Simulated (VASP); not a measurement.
Calculation: PBE GGA, VASP's PBE PAW potentials (set 64) (plane waves; VASP 6.6.1).

A VASP calculation is set up with these files.

INCAR:
```
# general
SYSTEM   =  Hf
PREC     =  Accurate
ENCUT    =  480
LREAL    =  .FALSE.
LASPH    =  .TRUE.

# electronic loop
EDIFF    =  1E-7
NELM     =  100
ALGO     =  Normal
LMAXMIX  =  6

# smearing
ISMEAR   =  1
SIGMA    =  0.1

# functional
GGA      =  PE

# ions
ISIF     =  2

# output
LWAVE    =  .FALSE.
LCHARG   =  .FALSE.
```

File POSCAR:
```
Hf
1
    1.6004587090    -2.7720757610     0.0000000000
    1.6004587090     2.7720757610     0.0000000000
    0.0000000000     0.0000000000     5.0587135159
Hf
2
Direct
  0.2708509132   0.6041849132   0.2500000000
  0.6666670000   0.3333330000   0.7500000000
```

File KPOINTS:
```
Automatic mesh
0
Gamma
12 12 8
0 0 0
```

POTCAR, in this order: Hf_pv (PBE.64 set). Program: vasp_std.

Unless said otherwise, spin-orbit coupling is left out, though it shifts the bands of the heavy elements here.

Estimate the energy per atom (σ→0), largest force, band gap (on the k-mesh).

```
Item                                                         Value
------------------------  ----------------------------------------
energy per atom (σ→0)                           -955.6 kJ/mol-atom
band gap (on the k-mesh)  none (metal, semimetal or under 0.01 eV)
largest force                                           0.410 eV/Å
```

### OSZICAR
```
...
DAV:   6    -0.199977814189E+02    0.52519E+00   -0.51282E-01 10996   0.550E+00    0.382E+01
DAV:   7    -0.198170100120E+02    0.18077E+00   -0.84432E-01 11146   0.676E+00    0.200E+00
DAV:   8    -0.198073388469E+02    0.96712E-02   -0.55252E-02 11446   0.180E+00    0.144E-01
DAV:   9    -0.198074445929E+02   -0.10575E-03   -0.11633E-03 14476   0.272E-01    0.205E-01
DAV:  10    -0.198074298127E+02    0.14780E-04   -0.47676E-05 11944   0.558E-02    0.219E-01
DAV:  11    -0.198074342397E+02   -0.44270E-05   -0.54476E-06 14056   0.206E-02    0.468E-03
DAV:  12    -0.198074342083E+02    0.31420E-07   -0.24882E-07 11502   0.384E-03
   1 F= -.19807434E+02 E0= -.19807338E+02  d E =-.289756E-03
```

The compound is Hf in the hcp structure. This cell was strained or had an atom moved on purpose.
